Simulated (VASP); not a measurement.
Wanted: the native input for a VASP 6.6.1 run.

```yaml
Task: electrostatic potential
Functional: PBE
Potentials_or_basis: VASP PAW PBE potentials, release 64 (Al, P, Si)
Cutoff: 520 eV
k_mesh: 6 × 4 × 3
Occupations: gaussian, width 0.05 eV
Spin: no spin polarisation
Further_INCAR_settings: ALGO = Normal; EDIFF = 1e-07
```

The structure of AlSi2P (an interface model) lies in POSCAR:

```
AlSi2P
1.0
    3.8596256218      0.0000000000      0.0000000000
    0.0000000000      5.4583349000      0.0000000000
    0.0000000000      0.0000000000      7.7193244698
Al P Si
2 2 4
Direct
    0.0000000000      0.0000000000      0.0000000000
    0.5000000000      0.5000000000      0.2514744079
    0.0000000000      0.2500000000      0.2514744079
    0.5000000000      0.7500000000      0.0000000000
    0.0000000000      0.0000000000      0.5029488158
    0.5000000000      0.5000000000      0.7514744079
    0.0000000000      0.2500000000      0.7514744079
    0.5000000000      0.7500000000      0.5029488158
```

The input as run:

INCAR

```
  PREC = Accurate
  ENCUT = 520
  EDIFF = 1E-7
  ISMEAR = 0
  SIGMA = 0.05
  LREAL = F
  LASPH = T
  NELM = 100
  ALGO = Normal
  ISIF = 2
  LWAVE = F
  LCHARG = T
  GGA = PE
  LVHAR = T
  KPAR = 2
```

KPOINTS

```
regular mesh
0
Gamma
  6 4 3
```

Potentials or basis: VASP PAW PBE potentials, release 64 (Al, P, Si).

Run with:

```bash
$ cat potpaw_PBE.64/Al/POTCAR potpaw_PBE.64/P/POTCAR potpaw_PBE.64/Si/POTCAR > POTCAR
$ mpirun -np 2 vasp_std > vasp.out
```

Results of the run:

```yaml
Pressure: 2.1 GPa
Largest_force: 0.892 eV/Å
Band_gap_on_the_k_mesh: 0.83 eV, indirect (least direct gap 0.92 eV)
```

Wall time 2.1 min on 2 MPI ranks on AMD EPYC 7R43 64-Core Processor (Zen 3) (shared host), peak memory 0.25 GiB a rank.
